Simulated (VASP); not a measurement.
Here is the system:

```
C
1.0
    0.00000     1.78672     1.78672
    1.78672     0.00000     1.78672
    1.78672     1.78672     0.00000
C
2
Direct
  0.98601   0.01399   0.98601
  0.25000   0.25000   0.25000
```

Calculation: PBE GGA, VASP's PBE PAW potentials (set 64) (plane waves; VASP). Run with 600 eV cut-off, 12×12×12 Γ-centred mesh, Gaussian smearing of 0.050 eV, potentials C.

Question: Which forces act on the atoms, in eV/Å?

Answer: 
```tsv
atom	Fx	Fy	Fz
C1	0.000	1.832	0.000
C2	0.000	-1.832	0.000
```

Question: Give the stress tensor in GPa (positive for a compressed cell).

Answer: 
```
 0.37   0.00  -1.98
 0.00  -0.22   0.00
-1.98   0.00   0.37
```
The pressure is its mean diagonal, 0.17 GPa.

The compound is C in the diamond structure. This cell was strained or had an atom moved on purpose.
